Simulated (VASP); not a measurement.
Computed with r2SCAN meta-GGA, VASP's PBE PAW potentials (set 64) (plane waves; VASP 6.6.1).

The input files of a VASP run:

### INCAR
```
ISPIN  =  2   # spin-polarised
ALGO  =  Normal
SYSTEM  =  CeH2
EDIFFG  =  -0.02   # ionic stop
PREC  =  Accurate
EDIFF  =  1E-6
NSW  =  60   # most ionic steps
LCHARG  =  .FALSE.
SIGMA  =  0.1
LMIXTAU  =  .TRUE.
LORBIT  =  10
ISIF  =  3
ISMEAR  =  1
LWAVE  =  .FALSE.
ENCUT  =  400   # plane-wave cut-off (eV)
METAGGA  =  R2SCAN
LREAL  =  .FALSE.   # projection in real space or not
LMAXMIX  =  6   # l cut-off of mixed one-centre charges
IBRION  =  2   # conjugate gradients
NELM  =  100   # most electronic steps
LASPH  =  .TRUE.
```

File KPOINTS:
```
Automatic mesh
0
Gamma
9 9 9
0 0 0
```

### POSCAR
```
CeH2
1.0
  0.0000000000   2.6820123802   2.6820123802
  2.6820123802   0.0000000000   2.6820123802
  2.6820123802   2.6820123802   0.0000000000
Ce H
1 2
Cart
  0.0000000000   0.0000000000   0.0000000000
  4.0230185703   4.0230185703   4.0230185703
  1.3410061901   1.3410061901   1.3410061901
```

POTCAR, in this order: Ce H (PBE.64 set). Program: vasp_std. The INCAR's line for the spin-polarised start is left out here.

What VASP printed:

OUTCAR:
```
 ion  position               nearest neighbor table
   1  0.000  0.000  0.000-
   2  0.750  0.750  0.750-
   3  0.250  0.250  0.250-
  LATTYP: Found a face centered cubic cell.
 ALAT       =     5.3640247604
 Subroutine PRICEL returns:
 Original cell was already a primitive cell.
 Subroutine GETGRP returns: Found 48 space group operations
The static configuration has the point symmetry O_h .
The dynamic configuration has the point symmetry O_h .
The overall configuration has the point symmetry O_h .
 Subroutine INISYM returns: Found 48 space group operations
 Subroutine IBZKPT returns following result:
 Found     35 irreducible k-points:

 Following reciprocal coordinates:
            Coordinates               Weight
  0.000000  0.000000  0.000000      1.000000
  0.111111  0.000000  0.000000      8.000000
  0.222222  0.000000  0.000000      8.000000
  0.333333  0.000000  0.000000      8.000000
  0.444444  0.000000  0.000000      8.000000
  0.111111  0.111111  0.000000      6.000000
  0.222222  0.111111  0.000000     24.000000
  0.333333  0.111111  0.000000     24.000000
  0.444444  0.111111  0.000000     24.000000
 -0.444444  0.111111  0.000000     24.000000
 -0.333333  0.111111  0.000000     24.000000
 -0.222222  0.111111  0.000000     24.000000
 -0.111111  0.111111  0.000000     12.000000
  0.222222  0.222222  0.000000      6.000000
  0.333333  0.222222  0.000000     24.000000
  0.444444  0.222222  0.000000     24.000000
 -0.444444  0.222222  0.000000     24.000000
 -0.333333  0.222222  0.000000     24.000000
 -0.222222  0.222222  0.000000     12.000000
  0.333333  0.333333  0.000000      6.000000
  0.444444  0.333333  0.000000     24.000000
 -0.444444  0.333333  0.000000     24.000000
 -0.333333  0.333333  0.000000     12.000000
  0.444444  0.444444  0.000000      6.000000
 -0.444444  0.444444  0.000000     12.000000
  0.333333  0.222222  0.111111     24.000000
  0.444444  0.222222  0.111111     48.000000
 -0.444444  0.222222  0.111111     48.000000
  0.444444  0.333333  0.111111     24.000000
 -0.444444  0.333333  0.111111     48.000000
 -0.333333  0.333333  0.111111     48.000000
 -0.222222  0.333333  0.111111     24.000000
 -0.444444  0.444444  0.111111     24.000000
 -0.333333  0.444444  0.111111     24.000000
 -0.333333  0.444444  0.222222     24.000000
   k-points           NKPTS =     35   k-points in BZ     NKDIM =     35   number of bands    NBANDS=     11
   number of dos      NEDOS =    301   number of ions     NIONS =      3
   total plane-waves  NPLWV =  21952
   dimension x,y,z NGX =    28 NGY =   28 NGZ =   28
   dimension x,y,z NGXF=    56 NGYF=   56 NGZF=   56
   ions per type =               1   2
   PREC   = accura    normal or accurate (medium, high low for compatibility)
   ISTART =      0    job   : 0-new  1-cont  2-samecut
   ICHARG =      2    charge: 1-file 2-atom 10-const
   ISPIN  =      2    spin polarized calculation?
   LNONCOLLINEAR =      F non collinear calculations
   LSORBIT =      F    spin-orbit coupling
   INIWAV =      1    electr: 0-lowe 1-rand  2-diag
   ENCUT  =  400.0 eV  29.40 Ry    5.42 a.u.   6.19  6.19  6.19*2*pi/ulx,y,z
   NELM   =    100;   NELMIN=  2; NELMDL= -5     # of ELM steps
   EDIFF  = 0.1E-05   stopping-criterion for ELM
   LREAL  =      F    real-space projection
   NLSPLINE    = F    spline interpolate recip. space projectors
   LMAXMIX     =    6 max onsite mixed and CHGCAR
   VOSKOWN=      0    Vosko Wilk Nusair interpolation
   EDIFFG = -.2E-01   stopping-criterion for IOM
   NSW    =     60    number of steps for IOM
...
```

File OSZICAR:
```
       N       E                     dE             d eps       ncg     rms          rms(c)
DAV:   1     0.817867633156E+02    0.81787E+02   -0.49310E+03  1540   0.122E+03
DAV:   2    -0.380465454202E+02   -0.11983E+03   -0.11693E+03  2316   0.226E+02
DAV:   3    -0.443279648734E+02   -0.62814E+01   -0.62097E+01  1610   0.785E+01
DAV:   4    -0.447351248341E+02   -0.40716E+00   -0.39054E+00  3048   0.165E+01
DAV:   5    -0.447518056776E+02   -0.16681E-01   -0.14471E-01  2674   0.274E+00    0.124E+01
DAV:   6    -0.398848821433E+02    0.48669E+01   -0.24303E+01  2494   0.286E+01    0.839E+00
DAV:   7    -0.395543886515E+02    0.33049E+00   -0.94327E+00  2518   0.225E+01    0.514E+00
DAV:   8    -0.395454054986E+02    0.89832E-02   -0.27542E+00  2623   0.127E+01    0.216E+00
DAV:   9    -0.394092413932E+02    0.13616E+00   -0.20213E-01  2597   0.488E+00    0.718E-01
DAV:  10    -0.394590355114E+02   -0.49794E-01   -0.11403E-01  2361   0.280E+00    0.396E-01
DAV:  11    -0.394641634888E+02   -0.51280E-02   -0.14946E-02  2806   0.978E-01    0.389E-01
DAV:  12    -0.394634455499E+02    0.71794E-03   -0.57799E-03  2019   0.762E-01    0.145E-01
DAV:  13    -0.394635876212E+02   -0.14207E-03   -0.29043E-03  2396   0.526E-01    0.443E-02
DAV:  14    -0.394638353012E+02   -0.24768E-03   -0.41112E-04  2941   0.166E-01    0.409E-02
DAV:  15    -0.394638580166E+02   -0.22715E-04   -0.51686E-05  2928   0.655E-02    0.476E-02
DAV:  16    -0.394638716109E+02   -0.13594E-04   -0.22959E-05  3034   0.454E-02    0.395E-02
DAV:  17    -0.394639124544E+02   -0.40843E-04   -0.16376E-04  2986   0.105E-01    0.111E-02
DAV:  18    -0.394639176459E+02   -0.51915E-05   -0.26347E-05  2654   0.480E-02    0.142E-02
DAV:  19    -0.394639181746E+02   -0.52866E-06   -0.30476E-05  2924   0.442E-02    0.341E-03
DAV:  20    -0.394639201465E+02   -0.19719E-05   -0.11290E-05  2963   0.283E-02    0.283E-03
DAV:  21    -0.394639200786E+02    0.67918E-07   -0.37826E-06  2742   0.186E-02
   1 F= -.39463920E+02 E0= -.39464027E+02  d E =-.394639E+02  mag=     0.6508
       N       E                     dE             d eps       ncg     rms          rms(c)
DAV:   1    -0.397753552437E+02   -0.31144E+00   -0.35967E+00  2456   0.175E+01    0.680E+00
DAV:   2    -0.399305155301E+02   -0.15516E+00   -0.10273E+01  2612   0.265E+01    0.102E+01
DAV:   3    -0.394977907028E+02    0.43272E+00   -0.22225E+00  2479   0.120E+01    0.136E+00
DAV:   4    -0.394795674074E+02    0.18223E-01   -0.17431E-01  2688   0.295E+00    0.501E-01
DAV:   5    -0.394810344026E+02   -0.14670E-02   -0.12250E-02  2823   0.814E-01    0.806E-01
DAV:   6    -0.394857685255E+02   -0.47341E-02   -0.17852E-02  2727   0.105E+00    0.769E-01
DAV:   7    -0.394876630184E+02   -0.18945E-02   -0.35203E-03  2835   0.384E-01    0.750E-01
DAV:   8    -0.394906553153E+02   -0.29923E-02   -0.35052E-03  2756   0.409E-01    0.836E-01
DAV:   9    -0.394589963849E+02    0.31659E-01   -0.29770E-01  2518   0.376E+00    0.610E-01
DAV:  10    -0.394804386736E+02   -0.21442E-01   -0.13098E-02  2553   0.115E+00    0.365E-01
DAV:  11    -0.394890817271E+02   -0.86431E-02   -0.88852E-03  2326   0.742E-01    0.209E-01
DAV:  12    -0.394907086988E+02   -0.16270E-02   -0.15138E-03  2200   0.262E-01    0.200E-01
DAV:  13    -0.394931644726E+02   -0.24558E-02   -0.48479E-03  2198   0.454E-01    0.139E-01
DAV:  14    -0.394935176098E+02   -0.35314E-03   -0.19930E-03  2446   0.349E-01    0.811E-02
DAV:  15    -0.394935001855E+02    0.17424E-04   -0.10376E-04  2944   0.794E-02    0.629E-02
DAV:  16    -0.394935169192E+02   -0.16734E-04   -0.82156E-05  2315   0.777E-02    0.391E-02
DAV:  17    -0.394935179110E+02   -0.99180E-06   -0.28256E-04  2754   0.149E-01    0.160E-02
DAV:  18    -0.394935287476E+02   -0.10837E-04   -0.73734E-05  2617   0.712E-02    0.371E-02
DAV:  19    -0.394935303072E+02   -0.15596E-05   -0.44363E-05  2043   0.421E-02    0.401E-02
DAV:  20    -0.394935249934E+02    0.53139E-05   -0.27084E-05  2723   0.507E-02    0.209E-02
DAV:  21    -0.394935257006E+02   -0.70718E-06   -0.94375E-06  2689   0.258E-02
   2 F= -.39493526E+02 E0= -.39488948E+02  d E =-.296056E-01  mag=     0.9889
       N       E                     dE             d eps       ncg     rms          rms(c)
DAV:   1    -0.419656506979E+02   -0.24721E+01   -0.29645E+01  2360   0.478E+01    0.141E+01
DAV:   2    -0.399029040829E+02    0.20627E+01   -0.27034E+01  2784   0.563E+01    0.180E+01
DAV:   3    -0.396773413209E+02    0.22556E+00   -0.79297E+00  2350   0.232E+01    0.347E+00
DAV:   4    -0.394782879342E+02    0.19905E+00   -0.10389E+00  2782   0.725E+00    0.101E+00
DAV:   5    -0.394919428854E+02   -0.13655E-01   -0.68648E-02  2604   0.182E+00    0.142E+00
DAV:   6    -0.394877470477E+02    0.41958E-02   -0.15712E-01  2639   0.299E+00    0.102E+00
DAV:   7    -0.394849467546E+02    0.28003E-02   -0.16807E-02  2604   0.107E+00    0.535E-01
DAV:   8    -0.394849067543E+02    0.40000E-04   -0.26873E-03  2701   0.369E-01    0.442E-01
DAV:   9    -0.394844033578E+02    0.50340E-03   -0.21538E-03  2592   0.382E-01    0.251E-01
DAV:  10    -0.394842463265E+02    0.15703E-03   -0.22970E-03  2795   0.239E-01    0.709E-02
DAV:  11    -0.394842927985E+02   -0.46472E-04   -0.49312E-04  2569   0.857E-02    0.123E-02
DAV:  12    -0.394842996408E+02   -0.68422E-05   -0.46834E-05  2306   0.394E-02    0.689E-03
DAV:  13    -0.394842996281E+02    0.12685E-07   -0.77891E-06  2508   0.172E-02
   3 F= -.39484300E+02 E0= -.39478695E+02  d E =-.203795E-01  mag=     1.1185
       N       E                     dE             d eps       ncg     rms          rms(c)
DAV:   1    -0.402112507782E+02   -0.72695E+00   -0.65358E+00  2392   0.276E+01    0.832E+00
DAV:   2    -0.401246435980E+02    0.86607E-01   -0.20146E+01  2452   0.278E+01    0.123E+01
DAV:   3    -0.394923324176E+02    0.63231E+00   -0.72522E+00  2611   0.203E+01    0.285E+00
DAV:   4    -0.394727144057E+02    0.19618E-01   -0.54085E-01  2363   0.497E+00    0.645E-01
DAV:   5    -0.394978861996E+02   -0.25172E-01   -0.10441E-01  2840   0.219E+00    0.106E+00
DAV:   6    -0.394983502806E+02   -0.46408E-03   -0.29749E-02  2679   0.154E+00    0.600E-01
DAV:   7    -0.395001632671E+02   -0.18130E-02   -0.45571E-03  2795   0.560E-01    0.422E-01
DAV:   8    -0.395028972982E+02   -0.27340E-02   -0.18841E-02  2532   0.134E+00    0.111E-01
DAV:   9    -0.395032231290E+02   -0.32583E-03   -0.15624E-03  2107   0.278E-01    0.350E-02
DAV:  10    -0.395033423306E+02   -0.11920E-03   -0.41438E-04  2426   0.156E-01    0.239E-02
DAV:  11    -0.395033537706E+02   -0.11440E-04   -0.68968E-05  2706   0.579E-02    0.121E-02
DAV:  12    -0.395033599974E+02   -0.62268E-05   -0.17923E-05  2721   0.392E-02    0.120E-02
DAV:  13    -0.395033601488E+02   -0.15149E-06   -0.22416E-05  2615   0.475E-02    0.717E-03
DAV:  14    -0.395033622030E+02   -0.20541E-05   -0.29936E-06  2299   0.159E-02    0.447E-03
DAV:  15    -0.395033623986E+02   -0.19563E-06   -0.24877E-07  1319   0.566E-03
   4 F= -.39503362E+02 E0= -.39498576E+02  d E =-.394423E-01  mag=     1.0398
```

File OUTCAR:
```
------------------------ aborting loop because EDIFF is reached ----------------------------------------
  FORCE on cell =-STRESS in cart. coord.  units (eV):
  Direction    XX          YY          ZZ          XY          YZ          ZX
  --------------------------------------------------------------------------------------
  Total       -0.0176955     -0.0176955     -0.0176955      0.0000000      0.0000000     -0.0000000
  in kB       -0.6881983     -0.6881983     -0.6881983      0.0000000      0.0000000     -0.0000000
  external PRESSURE =      -0.6881983 kB  Pullay stress =       0.0000000 kB
  volume of cell :       41.20
      direct lattice vectors                 reciprocal lattice vectors
    -0.000000000  2.741214756  2.741214756    -0.182400886  0.182400886  0.182400886
     2.741214756  0.000000000  2.741214756     0.182400886 -0.182400886  0.182400886
     2.741214756  2.741214756 -0.000000000     0.182400886  0.182400886 -0.182400886
 POSITION                                       TOTAL-FORCE (eV/Angst)
 -----------------------------------------------------------------------------------
      0.00000      0.00000      0.00000        -0.000000     -0.000000     -0.000000
      4.11182      4.11182      4.11182        -0.000000      0.000000     -0.000000
      1.37061      1.37061      1.37061         0.000000     -0.000000      0.000000
 -----------------------------------------------------------------------------------
    total drift:                                0.000000     -0.000000      0.000000
  FREE ENERGIE OF THE ION-ELECTRON SYSTEM (eV)
  ---------------------------------------------------
  free  energy   TOTEN  =       -39.5033623986 eV

  energy  without entropy=      -39.4890044857  energy(sigma->0) =      -39.49857643

 total charge

# of ion       s       p       d       f       tot
--------------------------------------------------
    1        2.070   5.767   0.745   1.022   9.604
    2        0.564   0.005   0.000   0.000   0.569
    3        0.564   0.005   0.000   0.000   0.569
--------------------------------------------------
tot          3.198   5.778   0.745   1.022  10.742

 magnetization (x)

# of ion       s       p       d       f       tot
--------------------------------------------------
    1        0.003  -0.005   0.054   0.844   0.896
    2       -0.005   0.001   0.000   0.000  -0.005
    3       -0.005   0.001   0.000   0.000  -0.005
--------------------------------------------------
tot         -0.008  -0.003   0.054   0.844   0.887

 reached required accuracy - stopping structural energy minimisation
```
(Selected blocks of OUTCAR.)

CONTCAR:
```
CeH2
   1.00000000000000
    -0.0000000000000000    2.7412147560418858    2.7412147560418858
     2.7412147560418858    0.0000000000000000    2.7412147560418858
     2.7412147560418858    2.7412147560418858   -0.0000000000000000
  Ce              H
     1     2
Direct
     0.0000000000000000    0.0000000000000000    0.0000000000000000
     0.7500000000000000    0.7500000000000000    0.7500000000000000
     0.2500000000000000    0.2500000000000000    0.2500000000000000
```

Energy and stress use the plane-wave basis of the starting cell. The run has a spin-polarised start.

The structure comes from a computed database's CeH2 entry (Fm-3m); how it stands against other phases isn't given here. This run relaxes it. Symmetry was kept, so distortions that lower it aren't found. The start is the result of an earlier pass. VASP warned that the highest band is occupied, so more bands are needed.
